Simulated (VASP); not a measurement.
Crystal: TiBr3.

```
CELL_PARAMETERS angstrom
5.73074 0.00000 0.00000
-2.86537 4.96297 0.00000
0.00000 0.00000 3.97146
ATOMIC_POSITIONS crystal
Ti 0.00000 0.00000 0.50000
Br 0.33333 0.66667 0.50000
Br 0.66667 0.33333 0.50000
Br 0.00000 0.00000 0.00000
```

The cell was built by a generator and needn't be a form met in nature.

```yaml
Program: VASP 6.6.1
Task: relaxation of cell and atoms
Functional: PBE
Potentials_or_basis: VASP PAW PBE potentials, release 64 (Ti_sv, Br)
Cutoff: 520 eV
k_mesh: 3 × 3 × 4
Occupations: gaussian, width 0.15 eV
Spin: no spin polarisation
```

At the start: pressure 15.5 GPa; volume 28.24 Å³/atom.

Task: How do energy, volume and symmetry change on relaxing?

Result: Over 9 steps the energy falls by 1081.6 meV/atom and the volume is 28.01 Å³/atom (-0.8 %); space group P6/mmm (No. 191, to 0.05 Å).

The path:
```tsv
step	energy change (eV)	largest force (eV/Å)	pressure (GPa)	volume (Å³)
1	0.0000	0.0000	15.52	112.95
2	13.8778	0.0000	0.46	150.54
3	-2.8621	0.0000	-6.28	152.45
4	-2.9627	0.0000	-6.32	151.15
5	-4.0491	0.0000	-2.72	120.63
6	-4.1891	0.0000	0.81	109.77
7	-4.3156	0.0000	0.93	109.09
8	-4.3197	0.0000	1.04	108.89
9	-4.3265	0.0000	-0.29	112.06
```

Final structure:
```cif
data_structure
_symmetry_space_group_name_H-M 'P 1'
_symmetry_Int_Tables_number 1
_cell_length_a 5.1000
_cell_length_b 5.1000
_cell_length_c 4.9748
_cell_angle_alpha 90.000
_cell_angle_beta 90.000
_cell_angle_gamma 120.000
_cell_volume 112.06
loop_
_atom_site_label
_atom_site_type_symbol
_atom_site_fract_x
_atom_site_fract_y
_atom_site_fract_z
_atom_site_occupancy
Ti1 Ti 0.00000 0.00000 0.50000 1
Br1 Br 0.33333 0.66667 0.50000 1
Br2 Br 0.66667 0.33333 0.50000 1
Br3 Br 0.00000 0.00000 0.00000 1
```

Caveat: the k mesh is coarse (spacing up to 0.42 Å⁻¹), so the values aren't converged; an odd number of electrons without spin polarisation forces a metal; a magnetic or distorted state may lie lower.

Timing: the PBE cell relaxation behind this (4 atoms in its input) took 73 s on 2 MPI ranks of AMD EPYC 9R45 (Zen 5). Command: `mpirun -np 2 vasp_std > vasp.out`. The host was shared with other jobs, which can slow a run.
